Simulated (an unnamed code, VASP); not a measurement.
# Cu: VASP beside the unnamed code

Wanted: the spread between two codes on one cell, functional and k mesh. Of the first pair: The structure shown is the start of the unnamed-code relaxation below; VASP solves that cell, so the two are compared at the walk's first step.

Calculated with the unnamed code; plane waves, with VASP 6.6.1 beside it; PBEsol.

## Step 1: Starting point

The cell holds 3 atoms: 3 Cu. Cell: a = 2.553 Å, b = 2.553 Å, c = 31.020 Å, α = 90.0°, β = 90.0°, γ = 90.0°. It derives from Cu. Vacuum lies along c. The height across the vacuum is the one that the program set for its solve, not the one typed.

## Step 2: unnamed code: relaxation, PBEsol

The unnamed code runs on its PAW soft_1 files.

The two programs are compared at the cell with which this relaxation starts, whose forces are those of its first step.

input.yaml

```yaml
crystal:
  lattice:
    - [1.805, 1.805, 0.0]
    - [-1.805, 1.805, 0.0]
    - [0.0, 0.0, 16.61]
  atoms:
    - { symbol: Cu, position: [0.0, 0.0, 0.391331] }
    - { symbol: Cu, position: [0.5, 0.5, 0.5] }
    - { symbol: Cu, position: [0.0, 0.0, 0.608669] }
  periodic: [true, true, false]
kpoints:
  mp_grid: { grid: [16, 16, 1] }
hamiltonian:
  xc: pbesol
  pseudopotentials: { kind: paw, paw: { folder: soft_1 }, xc_functional: pbe }
scf:
  occupations: { method: gaussian, width: 0.1 }
output:
  forces: true
  stress: true
  eigenvalues: true
relax:
  adjacent_minimum: "off"
  f_tol: 0.005
  max_steps: 80
  cell: { stress_2d_tol: 0.02 }
```

Started as:

```sh
$ dft run input.yaml --threads 4 --pin off --max-ram 16384MiB --backend cpu --events-out ev --progress --plain --runs-dir out
```

Numbers of over 12 decimals in the logs are rounded to 6 here.

What it wrote:

```text
Warning: crystal.periodic: the lattice vector that does not repeat stood 0.000° off the slab's normal, 16.610 Å along it as the deck builds it. The run solves the slab on a vector along the normal, 31.020 Å long, with every atom where it was (on the deck's vector they left 13.00 Å outside them, and the widest stretch free of ions among them is 1.80 Å). A fractional position that the run reports is one of the run's ce [...]
crystal.periodic: the lattice vector that does not repeat stood 0.000° off the slab's normal, 16.610 Å along it as the deck builds it. The run solves the slab on a vector along the normal, 31.020 Å long, with every atom where it was (on the deck's vector they left 13.00 Å outside them, and the widest stretch free of ions among them is 1.80 Å). A fractional position that the run reports is one of the run's cell, which [...]
Engine: dft, aarch64-unknown-linux-gnu
Pseudopotentials: kind: paw
Pseudopotential: Cu, paw, valence charge 19, recommended cutoff 420 eV (normal), soft_1/Cu.paw
Functional definition: PBEsol
  exchange = pbesol_x
  correlation = pbesol_c
Crystal: 3 atoms, lattice volume = 202.128 Å³
Basis set: ecut = 420 eV, 3971 PW (Γ), exchange–correlation on 36×36×432 points (8 copies of the dense FFT grid, shifted against one another)
Bands: 35, of which v1, the nominal top of the filled ones, is band 29 counted from 1 (28 counted from 0)
Symmetry: 16 space group operations
Space group: P4/mmm (ITA 123), of the structure as read, at distance tolerance 5.9e-5 Å
k-points: 45 of 256
Non-local potential: Cu, projectors of the file, l = 0: 3, l = 1: 2, l = 2: 3, l = 3: 1
PAW form: soft (Blöchl's): semilocal exchange-correlation on the pseudo side does not see the compensation charge
PAW frozen core: Cu, regenerated for the run's functional, and the local potential with it (the file was generated under x = pbe(κ = 0.804, μ = 0.219515), c = pbe(β = 0.066725))
PAW one-centre angular grid: Cu, 590 points (default); XC on 64 Gauss nodes
Initial density: superposition of atomic densities (neutral atoms: chi_scale 0, normalization atom)
Initial wavefunctions: pseudopotential atomic-orbital guess
Functional: x = pbesol(κ = 0.804, μ = 0.123457), c = pbesol(β = 0.046)
SCF iter   1: F=—  HF=-19767.459832 eV  |F-HF|=—  |Δ(HF+E_count)|=         —  Δρ=1.11e-1  dr2=1.51e1  ethr=3.10e-3  ⟨swp⟩=14.2  Hψ=10565  notcnv=0
preconditioner: auto → LDOS  [metal: Δε(μ)=0.033 eV  Ē_g=7.252 eV  σ=0.100 eV  W_gap=0.18  n_scr=20 (ndim 8)  ℏωp=15.0 eV  f_vac=0.767  D(μ)=1.74/eV (n_scr^D=12)  β→1.0]
SCF iter   2: F=—  HF=-19782.167250 eV  |F-HF|=—  |Δ(HF+E_count)|=    1.47e1  Δρ=2.13e-1  dr2=5.11e1  ethr=3.10e-3  ⟨swp⟩=4.1  Hψ=5035  notcnv=0  defer=85  recentre
SCF iter   3: F=—  HF=-19764.956800 eV  |F-HF|=—  |Δ(HF+E_count)|=    1.72e1  Δρ=2.04e-2  dr2=8.94e-1  ethr=3.10e-3  ⟨swp⟩=4.3  Hψ=4846  notcnv=0  defer=81
[...]
preconditioner: auto → LDOS  [metal: Δε(μ)=0.028 eV  Ē_g=8.656 eV  σ=0.100 eV  W_gap=0.16  n_scr=22 (ndim 8)  ℏωp=15.7 eV  f_vac=0.768  D(μ)=1.44/eV (n_scr^D=10)  β→1.0]
SCF iter   2: F=—  HF=-19764.939092 eV  |F-HF|=—  |Δ(HF+E_count)|=   1.27e-3  Δρ=3.79e-3  dr2=1.59e-2  ethr=1.01e-5  ⟨swp⟩=3.0  Hψ=3210  notcnv=0  recentre
SCF iter   3: F=—  HF=-19764.936537 eV  |F-HF|=—  |Δ(HF+E_count)|=   2.55e-3  Δρ=1.53e-3  dr2=2.44e-3  ethr=1.01e-5  ⟨swp⟩=3.2  Hψ=3733  notcnv=0
SCF iter   4: F=—  HF=-19764.935992 eV  |F-HF|=—  |Δ(HF+E_count)|=   5.46e-4  Δρ=1.98e-4  dr2=6.32e-5  ethr=4.29e-6  ⟨swp⟩=2.4  Hψ=2534  notcnv=0  defer=1
SCF iter   5: F=—  HF=-19764.936078 eV  |F-HF|=—  |Δ(HF+E_count)|=   8.60e-5  Δρ=5.04e-5  dr2=7.69e-6  ethr=1.11e-7  ⟨swp⟩=3.2  Hψ=3214  notcnv=0  defer=1
SCF iter   6: F=—  HF=-19764.936086 eV  |F-HF|=—  |Δ(HF+E_count)|=   8.78e-6  Δρ=7.92e-5  dr2=7.50e-6  ethr=1.35e-8  ⟨swp⟩=3.0  Hψ=3324  notcnv=0  defer=1
iter 7 did not close the SCF: its close was put off until two iterations running show no level that it waits for move by more than its bar (scf_convergence_deferred on its scf_iter line)
SCF iter   7: F=-19764.936088 eV  HF=-19764.936087 eV  |F-HF|=5.42e-7  |Δ(HF+E_count)|=   6.49e-7  Δρ=9.61e-6  dr2=1.52e-7  ethr=5.26e-10  ⟨swp⟩=11.3  Hψ=10438  notcnv=0
[...]
SCF 4 converged in 10 iterations: F = -19764.936088 eV  dr2 = 1.95e-10
relax step   4: F+E_penalty+E_count = -19764.93608769 eV  Δ(F+E_penalty+E_count) = -4.551e-3 eV  max|allowed force component| = 1.615e-3 eV/Å  Δτ_max = 0.0261 Å  P = -0.009 N/m  Ω = 183.498 Å³  energy of the carried Pulay correction = +2.571e-3 eV  fix = [c, alpha, beta]  reactions: c +0.000 N/m  (10 SCF iters, dr2 threshold 3.00e-7 eV, accepted)
Initial wavefunctions: pseudopotential atomic-orbital guess (no wavefunctions were taken with the density)
[...]
SCF iter   1: F=—  HF=-19764.933127 eV  |F-HF|=—  |Δ(HF+E_count)|=         —  Δρ=1.02e-4  dr2=5.31e-6  ethr=8.22e-6  ⟨swp⟩=3.7  Hψ=14474  notcnv=0
eigensolver tolerance schedule: the retry pair's looser diagonalisation over-reported the residual by 880.91 of it (diagonalisation noise at an unbounded share of the residual, at the tolerance the schedule requests for it); recorded, not acted on — ethr = c·dr2/N_el stays at c = 1.0e-1
preconditioner: auto → LDOS  [metal: Δε(μ)=0.031 eV  Ē_g=8.651 eV  σ=0.100 eV  W_gap=0.17  n_scr=22 (ndim 8)  ℏωp=15.7 eV  f_vac=0.768  D(μ)=1.45/eV (n_scr^D=10)  β→1.0]
SCF iter   2: F=—  HF=-19764.933283 eV  |F-HF|=—  |Δ(HF+E_count)|=   1.56e-4  Δρ=6.07e-4  dr2=3.89e-4  ethr=9.32e-9  ⟨swp⟩=5.2  Hψ=5188  notcnv=0
SCF iter   3: F=—  HF=-19764.933307 eV  |F-HF|=—  |Δ(HF+E_count)|=   2.43e-5  Δρ=7.56e-4  dr2=5.46e-4  ethr=9.32e-9  ⟨swp⟩=4.2  Hψ=4323  notcnv=0
SCF iter   4: F=—  HF=-19764.933191 eV  |F-HF|=—  |Δ(HF+E_count)|=   1.16e-4  Δρ=9.09e-5  dr2=7.69e-6  ethr=9.32e-9  ⟨swp⟩=4.0  Hψ=4031  notcnv=0
SCF iter   5: F=—  HF=-19764.933193 eV  |F-HF|=—  |Δ(HF+E_count)|=   1.73e-6  Δρ=3.31e-5  dr2=1.45e-6  ethr=9.32e-9  ⟨swp⟩=3.3  Hψ=3236  notcnv=0
SCF iter   6: F=—  HF=-19764.933193 eV  |F-HF|=—  |Δ(HF+E_count)|=   2.33e-8  Δρ=6.45e-6  dr2=1.02e-7  ethr=2.54e-9  ⟨swp⟩=2.7  Hψ=2772  notcnv=0
SCF iter   7: F=—  HF=-19764.933193 eV  |F-HF|=—  |Δ(HF+E_count)|=   1.40e-7  Δρ=1.73e-6  dr2=6.87e-9  ethr=1.80e-10  ⟨swp⟩=2.6  Hψ=2636  notcnv=0
SCF iter   8: F=—  HF=-19764.933193 eV  |F-HF|=—  |Δ(HF+E_count)|=   2.11e-8  Δρ=3.08e-7  dr2=1.75e-10  ethr=1.21e-11  ⟨swp⟩=2.6  Hψ=2703  notcnv=0
SCF iter   9: F=—  HF=-19764.933193 eV  |F-HF|=—  |Δ(HF+E_count)|=   6.30e-9  Δρ=1.29e-7  dr2=2.46e-11  ethr=1.00e-12  ⟨swp⟩=2.7  Hψ=2527  notcnv=0
SCF iter  10: F=-19764.933193 eV  HF=-19764.933193 eV  |F-HF|=8.73e-11  |Δ(HF+E_count)|=  7.28e-12  Δρ=2.43e-8  dr2=6.22e-13  ethr=1.00e-12  ⟨swp⟩=10.6  Hψ=10570  notcnv=0
SCF 5 converged in 10 iterations: F = -19764.933193 eV  dr2 = 6.22e-13
relax step   5: F+E_penalty+E_count = -19764.93319331 eV  Δ(F+E_penalty+E_count) = +2.894e-3 eV  max|allowed force component| = 1.794e-3 eV/Å  Δτ_max = 0.0000 Å  P = -0.005 N/m  Ω = 183.498 Å³  fix = [c, alpha, beta]  reactions: c +0.000 N/m  stress off target by 4.92e-3 N/m on what of the cell is left free  SCF on the basis re-selected at this cell (its energy is not comparable with the rows above)  (10 SCF iters)
basis re-selected at this cell: Δ(F+E_penalty+E_count) = +2.894e-3 eV, ΔP = +0.004 N/m vs the last step (what re-selecting the basis moved, of the pressure what is left beyond the Pulay correction that the steps carried, after the strain that the cell walked since its last selection, with what the two solves' SCF thresholds leave and, on support functions, any second-order correction that the steps lacked; it is no m [...]
SCF converged after 10 iterations
Free energy (F): -19764.933193 eV
Harris-Foulkes:  -19764.933193 eV  (|F-HF|=8.73e-11)
Internal energy: -19764.925959 eV  (E = F + TS)
E sigma→0 (E₀):  -19764.929576 eV
Entropy (-TS):   -0.007235 eV (-2.412 meV/atom)
Fermi energy:    -4.854929 eV
--- Per-component energies (eV) ---
  E_band       = -2300.990741
  E_kinetic    = 788.173053
  E_local      = -311535.799328  (includes V_loc(G=0)·N_el)
  E_nonlocal   = 2680.081014
  E_hartree    = 154130.600707
  E_xc         = -204.733531
  E_vxc        = -265.284977  (∫ρ·V_xc dr)
  E_paw        = -5341.321505  (= ΣΔE_a)
  E_vpaw       = -2229.364909  (= ΣTr[D̂ρ^β])
  E_aug_tail   = 0.002753  (compensation charges beyond the density's cutoff)
  E_ewald      = 139717.452270
  E_core_change = 0.618608  (= ΣΔE_core)
  E_smearing   = -0.007235  (= −TS)
  E_closure    = 0.000000  (closes the sum)
  Σ components = -19764.933193   (vs F -19764.933193, Δ=0.00e0)
--- Forces (eV/Å), atoms counted from 1 ---
  atom   1  Cu     0.00000000     0.00000000     0.00179427
  atom   2  Cu    -0.00000000     0.00000000     0.00000000
  atom   3  Cu     0.00000000    -0.00000000    -0.00179427
  max |Σ_I F_I| component: 2.17e-19 eV/Å
--- 2D stress c σ (N/m, compression-positive) ---
       -0.004915      -0.000000       0.000000
       -0.000000      -0.004915       0.000000
        0.000000       0.000000       0.000000
  P = ½ c Tr σ = -0.0049 N/m
--- Band table (eV; the first three rows and the last of 45) ---
  k-point 0: bands = [... 25 lower, -6.3377, -6.3373, -6.3373, -6.2781, -6.1368, -4.2643, -0.2923 (-0.3052°), -0.0612 (-0.1076°), ... 2 higher]
  k-point 1: bands = [... 25 lower, -6.4719, -6.4070, -6.3074, -6.2969, -5.9291, -4.0260, -0.1979 (-0.2104°), 0.0416 (-0.0056°), ... 2 higher]
  k-point 2: bands = [... 25 lower, -6.6505, -6.4995, -6.3858, -6.2845, -5.5116, -3.4397, 0.0848 (0.0733°), 0.3496 (0.2997°), ... 2 higher]
  k-point 44: bands = [... 25 lower, -5.8198, -5.8196, -1.5298, -1.5298, 1.6478, 1.6478, 3.8294, 4.0546, ... 2 higher]
  ° read free of the cell's end (the report's vacuum.weakly_bound_levels)
--- Relaxed structure (4 steps of the walk, 4 accepted, 1 SCFs on fresh bases) ---
  F+E_penalty+E_count = -19764.93319331 eV   max|allowed force component| = 1.794e-3 eV/Å   (the final SCF, on the basis selected at the relaxed cell)
  cell:  # Å, volume = 183.4975 Å³
    - [1.719806, 1.719806, 0.0]
    - [-1.719806, 1.719806, 0.0]
    - [0.0, 0.0, 31.01996836]
  atoms:
    - { symbol: Cu, position: [0, 0, 0.208870] }
    - { symbol: Cu, position: [0.5, 0.5, 0.267731] }
    - { symbol: Cu, position: [0, 0, 0.326591] }
```

It took 40 s on 4 threads of Arm Neoverse V1, shared host; peak memory 0.65 GiB.

Reading the cycles: dr2 is the Hartree energy of the density residual (eV), the measure of convergence; HF is the Harris–Foulkes estimate of the energy, which meets the free energy F at convergence.

## Step 3: VASP: single point, PBEsol, start cell, pair 1

The same cell, functional, mesh and smearing now go to VASP, with its own data sets.

Lines of VASP's logs that name or quote its potential files are left out.

INCAR

```
SYSTEM = Cu
PREC = Accurate
ENCUT = 520
EDIFF = 1E-06
NELM = 120
ISMEAR = 0
SIGMA = 0.1
LREAL = .FALSE.
ALGO = Normal
GGA = PS
NBANDS = 22
LASPH = .TRUE.
LORBIT = 11
LWAVE = .FALSE.
LCHARG = .FALSE.
ISIF = 2
LDIPOL = .TRUE.
IDIPOL = 3
DIPOL = 0.5 0.5 0.268
LVHAR = .TRUE.
GGA_COMPAT = .FALSE.
NELMDL = -8
KPAR = 2
```

POSCAR

```
Cu
1.0
    1.8050000000      1.8050000000      0.0000000000
   -1.8050000000      1.8050000000      0.0000000000
    0.0000000000      0.0000000000     31.0199680000
Cu
3
Direct
    0.0000000000      0.0000000000      0.2095427049
    0.5000000000      0.5000000000      0.2677307727
    0.0000000000      0.0000000000      0.3259188404
```

KPOINTS

```
Automatic mesh
0
Gamma
16 16 1
0 0 0
```

The projector-augmented-wave data sets are Cu (PBE family, release 64).

Started as:

```sh
$ mpirun -np 2 vasp_std
```

What it wrote:

```text
[banner, memory and clock lines left out]
running    2 mpi-ranks, on    1 nodes
 distrk:  each k-point on    1 cores,    2 groups
 distr:  one band on    1 cores,    1 groups

 POSCAR found type information on POSCAR Cu
 POSCAR found :  1 types and       3 ions
|                                                                             |
|               ----> ADVICE to this user running VASP <----                  |
|                                                                             |
|     You enforced a specific xc type in the INCAR file but a different       |
|     [... a line on the potential file left out ...]
|     I HOPE YOU KNOW WHAT YOU ARE DOING!                                     |
|                                                                             |

 LDA part: xc-table for (Slater+PW92), standard interpolation
 POSCAR, INCAR and KPOINTS ok, starting setup
 FFT: planning ... GRIDC
 FFT: planning ... GRID_SOFT
 FFT: planning ... GRID
 WAVECAR not read
 entering main loop
       N       E                     dE             d eps       ncg     rms          rms(c)
DAV:   1     0.247349774937E+03    0.24735E+03   -0.12502E+04  1980   0.137E+03
DAV:   2    -0.319201701325E+01   -0.25054E+03   -0.23936E+03  2004   0.320E+02
DAV:   3    -0.136810354702E+02   -0.10489E+02   -0.10026E+02  2362   0.104E+02
DAV:   4    -0.140753477015E+02   -0.39431E+00   -0.39107E+00  2244   0.223E+01
DAV:   5    -0.140861665831E+02   -0.10819E-01   -0.10814E-01  2716   0.302E+00
DAV:   6    -0.140865513430E+02   -0.38476E-03   -0.38474E-03  2542   0.497E-01
DAV:   7    -0.140865687901E+02   -0.17447E-04   -0.17447E-04  2816   0.871E-02
DAV:   8    -0.140865695970E+02   -0.80697E-06   -0.80686E-06  2026   0.158E-02    0.132E+01
DAV:   9    -0.128904046201E+02    0.11962E+01   -0.31173E+01  2316   0.124E+02    0.779E+00
DAV:  10    -0.114485140763E+02    0.14419E+01   -0.61848E+00  2322   0.611E+01    0.119E+00
DAV:  11    -0.114498331695E+02   -0.13191E-02   -0.51860E-01  2492   0.282E+01    0.117E+00
DAV:  12    -0.114344716600E+02    0.15362E-01   -0.13275E-01  2704   0.129E+01    0.920E-01
DAV:  13    -0.114226580903E+02    0.11814E-01   -0.74771E-02  2362   0.519E+00    0.188E-01
DAV:  14    -0.114211983559E+02    0.14597E-02   -0.36983E-03  2460   0.136E+00    0.101E-01
DAV:  15    -0.114208338063E+02    0.36455E-03   -0.10324E-03  2370   0.602E-01    0.227E-02
DAV:  16    -0.114206941147E+02    0.13969E-03   -0.25969E-04  2216   0.123E-01    0.161E-02
DAV:  17    -0.114207143789E+02   -0.20264E-04   -0.37762E-05  2696   0.121E-01    0.958E-03
DAV:  18    -0.114208684156E+02   -0.15404E-03   -0.24074E-05  2576   0.106E-01    0.107E-02
DAV:  19    -0.114210154789E+02   -0.14706E-03   -0.30389E-05  2284   0.767E-02    0.553E-03
DAV:  20    -0.114210319347E+02   -0.16456E-04   -0.16281E-06  1734   0.114E-02    0.442E-03
DAV:  21    -0.114210584449E+02   -0.26510E-04   -0.38747E-06  1636   0.308E-02    0.204E-03
DAV:  22    -0.114210639598E+02   -0.55149E-05   -0.51758E-07  1524   0.158E-02    0.137E-03
DAV:  23    -0.114210676264E+02   -0.36666E-05   -0.26709E-07  1338   0.101E-02    0.334E-04
DAV:  24    -0.114210685673E+02   -0.94086E-06   -0.74481E-08  1476   0.248E-03
   1 F= -.11421069E+02 E0= -.11417414E+02  d E =-.730826E-02
```

OUTCAR, selected parts (step 3):

```text
ion  position               nearest neighbor table
   1  0.000  0.000  0.210-   2 2.55   2 2.55   2 2.55   2 2.55
   2  0.500  0.500  0.268-   3 2.55   3 2.55   3 2.55   3 2.55   1 2.55   1 2.55   1 2.55   1 2.55

  LATTYP: Found a simple tetragonal cell.
 ALAT       =     2.5526554801
 C/A-ratio  =    12.1520386288

 Subroutine GETGRP returns: Found 16 space group operations
 (whereof  8 operations were pure point group operations)

The static configuration has the point symmetry C_4v.
 The point group associated with its full space group is D_4h.

 Found     45 irreducible k-points:

   k-points           NKPTS =     45   k-points in BZ     NKDIM =     45   number of bands    NBANDS=     22

   dimension x,y,z NGX =    20 NGY =   20 NGZ =  240
   dimension x,y,z NGXF=    40 NGYF=   40 NGZF=  480

   ENCUT  =  520.0 eV  38.22 Ry    6.18 a.u.   4.75  4.75 57.68*2*pi/ulx,y,z

   NELECT =      33.0000    total number of electrons

 k-points in reciprocal lattice and weights: Automatic mesh
   0.00000000  0.00000000  0.00000000       0.004
   0.06250000  0.00000000  0.00000000       0.016
   0.12500000  0.00000000  0.00000000       0.016
   0.18750000  0.00000000  0.00000000       0.016
   0.25000000  0.00000000  0.00000000       0.016
   0.31250000  0.00000000  0.00000000       0.016
   0.37500000  0.00000000  0.00000000       0.016
   0.43750000  0.00000000  0.00000000       0.016
   0.50000000  0.00000000  0.00000000       0.008
[...]
0.50000000  0.43750000  0.00000000       0.016
   0.50000000  0.50000000  0.00000000       0.004

 dipolmoment           0.000000      0.000000      0.000006 electrons x Angstroem

 average (electrostatic) potential at core
       1 -73.0978       2 -73.5169       3 -73.0978

 E-fermi :  -2.5418

 k-point     1 :       0.0000    0.0000    0.0000
  band No.  band energies     occupation
    ...
     14      -4.0314      2.00000
     15      -3.9735      2.00000
     16      -3.9735      2.00000
     17      -3.9516      2.00000
     18      -3.4981      2.00000
     19      -1.4359      0.00000
     20       1.8809      0.00000
     21       2.0817      0.00000
     22       2.2413      0.00000

 k-point     2 :       0.0625    0.0000    0.0000
  band No.  band energies     occupation
    ...
     14      -4.0791      2.00000
     15      -4.0645      2.00000
     16      -3.9740      2.00000
     17      -3.9480      2.00000
     18      -3.3437      2.00000
     19      -1.2551      0.00000
     20       1.9684      0.00000
     21       2.1743      0.00000
     22       2.3301      0.00000

 k-point     3 :       0.1250    0.0000    0.0000
  band No.  band energies     occupation
    ...
     14      -4.2472      2.00000
     15      -4.1601      2.00000
     16      -4.0314      2.00000
     17      -3.9284      2.00000
     18      -2.9839      2.00000
     19      -0.7790      0.00000
     20       2.2306      0.00000
     21       2.4518      0.00000
     22       2.5966      0.00000

  Total       -2.8436485     -2.8436485     -1.4780450      0.0000000      0.0000000      0.0000000
  in kB      -22.5403543    -22.5403543    -11.7158142      0.0000000      0.0000000      0.0000000
  external PRESSURE =     -18.9321743 kB  Pullay stress =       0.0000000 kB

  energy-cutoff  :      520.00
  volume of cell :      202.13
      direct lattice vectors                 reciprocal lattice vectors
     1.805000000  1.805000000  0.000000000     0.277008310  0.277008310  0.000000000
    -1.805000000  1.805000000  0.000000000    -0.277008310  0.277008310  0.000000000
     0.000000000  0.000000000 31.019968000     0.000000000  0.000000000  0.032237300

 POSITION                                       TOTAL-FORCE (eV/Angst)
 -----------------------------------------------------------------------------------
      0.00000      0.00000      6.50001         0.000000      0.000000      0.400975
      0.00000      1.80500      8.30500         0.000000     -0.000000     -0.000000
      0.00000      0.00000     10.10999        -0.000000      0.000000     -0.400975
 -----------------------------------------------------------------------------------
    total drift:                               -0.000000     -0.000000      0.000247

  FREE ENERGIE OF THE ION-ELECTRON SYSTEM (eV)
  ---------------------------------------------------
  free  energy   TOTEN  =       -11.4210685673 eV

  energy  without entropy=      -11.4137603036  energy(sigma->0) =      -11.41741444

 vacuum level on the upper side and lower side of the slab         2.150         2.150

 total charge
# of ion       s       p       d       tot
------------------------------------------
    1        0.441   0.265   9.200   9.907
    2        0.442   0.380   9.170   9.992
    3        0.441   0.265   9.200   9.907
--------------------------------------------------
tot          1.324   0.910  27.571  29.806

[... 3 further parts left out ...]
```

This run has no spin polarisation. Its electron count is odd, so without a moment it is a metal by construction.

## Step 4: Side by side

Known differences besides the potentials themselves: the unnamed code cuts the interaction across the vacuum, VASP repeats the sheet with a dipole correction (LDIPOL); the data sets hold 57 valence electrons in the unnamed code (on its PAW soft_1 files) and 33 in VASP; the cutoff is 420 eV in the unnamed code and 520 eV in VASP; the unnamed code makes its cores anew for this functional, VASP keeps those of its PBE data sets. Total energies have different zeros and are not compared.

Forces (eV/Å; atoms numbered as in POSCAR):

```csv
atom,"unnamed code x, y, z","VASP x, y, z"
Cu1,"0.000, 0.000, 0.436","0.000, 0.000, 0.401"
Cu2,"0.000, 0.000, 0.000","0.000, 0.000, 0.000"
Cu3,"0.000, 0.000, -0.436","0.000, 0.000, -0.401"
```

The forces differ by 16 meV/Å r.m.s., which is 8.7 % of the r.m.s. force of 0.189 eV/Å (both taken over all components). Where the cell holds vacuum, a pressure given here is an average over it and none of the material.

[end of part 1 of 2]

[Lines on the potential files, build, host, timing and source positions are cut from VASP's logs without a mark.]

[Logs are printed without paths, hosts, clocks, repeated set-up lines and the standing remarks that a program may print on its own settings, such as how far it seeks lower states.]

[Hosts, paths, dates, database ids (printed as entryN), source tags and the programs' standing remarks are cut or masked in the printed files.]

[VASP runs that did not converge can be left out without a line of their own.]
